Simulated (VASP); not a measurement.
**VASP 6.6.1, r²SCAN single-point calculation, Cd$_{2}$TeS (strained ordered alloy on wurtzite lattice)**

INCAR

```
LASPH = .TRUE.
ALGO = Normal
METAGGA = R2SCAN
LWAVE = .FALSE.
ISMEAR = 0
IBRION = -1
LREAL = .FALSE.
PREC = Accurate
NELM = 120
NBANDS = 26
ISIF = 2
ENCUT = 520
NSW = 0
LCHARG = .FALSE.
EDIFF = 1E-7
SIGMA = 0.01
```

KPOINTS

```
KPOINTS created by Atomic Simulation Environment
0
Gamma
6 6 4
0 0 0
```

KPOINTS_OPT

```
special points
6
Reciprocal
0.0000000000 0.0000000000 0.0000000000 1
0.5000000000 0.0000000000 0.0000000000 1
0.3333333333 0.3333333333 0.0000000000 1
0.0000000000 0.0000000000 0.5000000000 1
0.5000000000 0.0000000000 0.5000000000 1
0.3333333333 0.3333333333 0.5000000000 1
```

POSCAR

```
S  Te Cd
 1.0000000000000000
     4.1707154871082048   -0.0000000000288675    0.0000000000000000
    -2.0853577435291020    3.6119455638073283    0.0000000000000000
     0.0000000000000000    0.0000000000000000    6.8360730414999997
 S   Te  Cd
   1   1   2
Cartesian
  2.0853577435624358  1.2039818545831975  0.0739962114925720
  0.0000000000166673  2.4079637091952626  3.3450710595294337
  2.0853577435624358  1.2039818545831975  4.4832854890255494
  0.0000000000166673  2.4079637091952626  0.6427385411438371
```

VASP ran with the recommended PBE PAW datasets (36 valence electrons in the cell).

Command

```
mpirun -np 1 vasp_std
```

From OUTCAR

```
k-points           NKPTS =     24   k-points in BZ     NKDIM =     24   number of bands    NBANDS=     26

   NELECT =      36.0000    total number of electrons

   dimension x,y,z NGX =    32 NGY =   32 NGZ =   54
   dimension x,y,z NGXF=    64 NGYF=   64 NGZF=  108

  energy-cutoff  :      520.00
  volume of cell :      102.98
      direct lattice vectors                 reciprocal lattice vectors
     4.170715487 -0.000000000  0.000000000     0.239767014  0.138429550  0.000000000
    -2.085357744  3.611945564  0.000000000     0.000000000  0.276859101  0.000000000
     0.000000000  0.000000000  6.836073041     0.000000000  0.000000000  0.146282814

 k-points in reciprocal lattice and weights: KPOINTS created by Atomic Simulation Env
   0.00000000  0.00000000  0.00000000       0.007
   0.16666667  0.00000000  0.00000000       0.042
   0.33333333 -0.00000000  0.00000000       0.042
   0.50000000  0.00000000  0.00000000       0.021
   0.16666667  0.16666667  0.00000000       0.042
   0.33333333  0.16666667  0.00000000       0.083
   0.33333333  0.33333333  0.00000000       0.014
   0.00000000  0.00000000  0.25000000       0.014
   ...

 E-fermi :   3.6454

 k-point     1 :       0.0000    0.0000    0.0000
  band No.  band energies     occupation
      1     -10.9674      2.00000
      2      -8.7919      2.00000
      3      -6.0735      2.00000
      4      -6.0735      2.00000
      5      -5.8956      2.00000
      6      -5.6257      2.00000
      7      -5.6257      2.00000
      8      -5.5316      2.00000
      9      -5.5316      2.00000
     10      -5.2687      2.00000
     11      -5.2687      2.00000
     12      -4.9286      2.00000
     13      -2.4395      2.00000
     14       1.4083      2.00000
     15       1.4083      2.00000
     16       2.5807      2.00000
     17       3.5400      2.00000
     18       3.5400      2.00000
     19       4.1121      0.00000
     20       6.4777      0.00000
     21       8.7548      0.00000
     22       8.7548      0.00000
     23       9.1721      0.00000
     24      10.0413      0.00000
     25      10.0413      0.00000
     26      11.5858      0.00000

 k-point     2 :       0.1667    0.0000    0.0000
  band No.  band energies     occupation
      1     -10.8879      2.00000
      2      -8.6858      2.00000
      3      -6.0129      2.00000
      4      -6.0129      2.00000
      5      -5.8595      2.00000
      6      -5.6076      2.00000
      7      -5.6020      2.00000
      8      -5.5241      2.00000
      9      -5.5191      2.00000
     10      -5.3091      2.00000
     11      -5.2628      2.00000
     12      -4.8410      2.00000
     13      -2.2098      2.00000
     14       0.2870      2.00000
     15       1.0493      2.00000
     16       1.9560      2.00000
     17       2.4382      2.00000
     18       3.2015      2.00000
     19       5.1510      0.00000
     20       7.1976      0.00000
     21       8.2571      0.00000
     22       9.2020      0.00000
     23       9.2326      0.00000
     24      10.0489      0.00000
     25      10.6871      0.00000
     26      10.6998      0.00000

 k-point     3 :       0.3333   -0.0000    0.0000
  band No.  band energies     occupation
      1     -10.7288      2.00000
      2      -8.4694      2.00000
      3      -5.8992      2.00000
      4      -5.8907      2.00000
      5      -5.7328      2.00000
      6      -5.6021      2.00000
      7      -5.5723      2.00000
      8      -5.4645      2.00000
      9      -5.4255      2.00000
     10      -5.2981      2.00000
     11      -5.2406      2.00000
     12      -4.6651      2.00000
     13      -1.8915      2.00000
     14      -0.9714      2.00000
     15       0.0314      2.00000
     16       0.4171      2.00000
     17       1.7257      2.00000
     18       2.6199      2.00000
     19       5.9812      0.00000
     20       6.8494      0.00000
     21       8.0397      0.00000
     22       9.0331      0.00000
     23       9.4329      0.00000
     24      10.4826      0.00000
     25      11.0336      0.00000
     26      12.1707      0.00000

 k-point     4 :       0.5000    0.0000    0.0000
  band No.  band energies     occupation
      1     -10.6497      2.00000
      2      -8.3610      2.00000
      3      -5.8630      2.00000
      4      -5.8525      2.00000
      5      -5.6853      2.00000
      6      -5.5506      2.00000
      7      -5.5289      2.00000
      8      -5.4338      2.00000
      9      -5.4278      2.00000
     10      -5.2209      2.00000
     11      -4.9594      2.00000
     12      -4.7459      2.00000
     13      -2.1213      2.00000
     14      -1.2877      2.00000
     15      -0.4721      2.00000
     16       0.1281      2.00000
     17       1.1361      2.00000
     18       2.3615      2.00000
     19       6.0013      0.00000
     20       6.7562      0.00000
     21       7.6373      0.00000
     22       9.3320      0.00000
     23       9.7113      0.00000
     24      10.7149      0.00000
     25      10.9753      0.00000
     26      12.7440      0.00000

 k-point     5 :       0.1667    0.1667    0.0000
  band No.  band energies     occupation
      1     -10.7688      2.00000
      2      -8.5243      2.00000
      3      -5.9476      2.00000
      4      -5.8806      2.00000
      5      -5.7900      2.00000
      6      -5.6040      2.00000
      7      -5.5894      2.00000
      8      -5.4835      2.00000
      9      -5.4303      2.00000
     10      -5.3453      2.00000
     11      -5.2466      2.00000
     12      -4.6990      2.00000
     13      -1.8900      2.00000
     14      -0.6119      2.00000
     15       0.1545      2.00000
     16       0.7762      2.00000
     17       1.9394      2.00000
     18       2.3950      2.00000
     19       6.2248      0.00000
     20       7.7004      0.00000
     21       8.1764      0.00000
     22       8.2692      0.00000
     23       9.6996      0.00000
     24       9.9836      0.00000
     25      10.9467      0.00000
     26      11.4767      0.00000

 k-point     6 :       0.3333    0.1667    0.0000
  band No.  band energies     occupation
      1     -10.6507      2.00000
      2      -8.3629      2.00000
      3      -5.8758      2.00000
      4      -5.8218      2.00000
      5      -5.6931      2.00000
      6      -5.5907      2.00000
      7      -5.5251      2.00000
      8      -5.4408      2.00000
      9      -5.3892      2.00000
     10      -5.2654      2.00000
     11      -5.0531      2.00000
     12      -4.6081      2.00000
     13      -1.9421      2.00000
     14      -1.1008      2.00000
     15      -0.5392      2.00000
     16      -0.1245      2.00000
     17       1.1963      2.00000
     18       1.6610      2.00000
     19       6.8501      0.00000
     20       7.1616      0.00000
     21       7.9489      0.00000
     22       9.1930      0.00000
     23       9.6332      0.00000
     24      10.7954      0.00000
     25      11.3659      0.00000
     26      12.0817      0.00000

 k-point     7 :       0.3333    0.3333    0.0000
  band No.  band energies     occupation
      1     -10.6127      2.00000
      2      -8.3116      2.00000
      3      -5.8676      2.00000
      4      -5.7666      2.00000
      5      -5.6998      2.00000
      6      -5.6080      2.00000
      7      -5.4891      2.00000
      8      -5.4346      2.00000
      9      -5.3545      2.00000
     10      -5.2926      2.00000
     11      -4.8082      2.00000
     12      -4.6230      2.00000
     13      -1.7049      2.00000
     14      -1.2912      2.00000
     15      -1.1881      2.00000
     16       0.1781      2.00000
     17       0.7742      2.00000
     18       0.8690      2.00000
     19       6.6715      0.00000
     20       7.7531      0.00000
     21       8.4599      0.00000
     22      10.0416      0.00000
     23      10.4034      0.00000
     24      10.7389      0.00000
     25      11.2505      0.00000
     26      12.1636      0.00000

 k-point     8 :       0.0000    0.0000    0.2500
  band No.  band energies     occupation
      1     -10.9504      2.00000
      2      -8.7992      2.00000
      3      -6.0730      2.00000
      4      -6.0730      2.00000
      5      -5.8611      2.00000
      6      -5.6404      2.00000
      7      -5.6404      2.00000
      8      -5.5171      2.00000
      9      -5.5171      2.00000
     10      -5.2700      2.00000
     11      -5.2700      2.00000
     12      -5.2522      2.00000
     13      -1.7014      2.00000
     14       1.4542      2.00000
     15       1.4542      2.00000
     16       1.5021      2.00000
     17       3.4677      2.00000
     18       3.4677      2.00000
     19       4.8083      0.00000
     20       6.8003      0.00000
     21       8.5361      0.00000
     22       8.8311      0.00000
     23       8.8311      0.00000
     24       9.7223      0.00000
     25       9.7223      0.00000
     26      11.0039      0.00000

 ...

  Total        6.9365180      6.9365180      7.0879123      0.0000000      0.0000000      0.0000000
  in kB      107.9179402    107.9179402    110.2733230      0.0000000      0.0000000      0.0000000
  external PRESSURE =     108.7030678 kB  Pullay stress =       0.0000000 kB

 POSITION                                       TOTAL-FORCE (eV/Angst)
 -----------------------------------------------------------------------------------
      2.08536      1.20398      0.07400        -0.000000      0.000000      0.013720
      0.00000      2.40796      3.34507        -0.000000     -0.000000     -0.005780
      2.08536      1.20398      4.48329        -0.000000      0.000000     -0.024649
      0.00000      2.40796      0.64274         0.000000     -0.000000      0.016709
 -----------------------------------------------------------------------------------
    total drift:                               -0.000001      0.000000      0.000630

  FREE ENERGIE OF THE ION-ELECTRON SYSTEM (eV)
  ---------------------------------------------------
  free  energy   TOTEN  =       -75.5943313678 eV

  energy  without entropy=      -75.5943313678  energy(sigma->0) =      -75.59433137
```

```yaml
gap_between_bands_v_and_c: 0.57 eV
least_direct_gap: 0.57 eV
pressure: 10.9 GPa
largest_force: 0.02 eV/Å
```

Band v is the last that the valence electrons fill when counted band by band, and c is the next.

The run took about 5.6 min on one core of a shared host (Intel Xeon Platinum 8488C) and held 0.28 GiB at most.
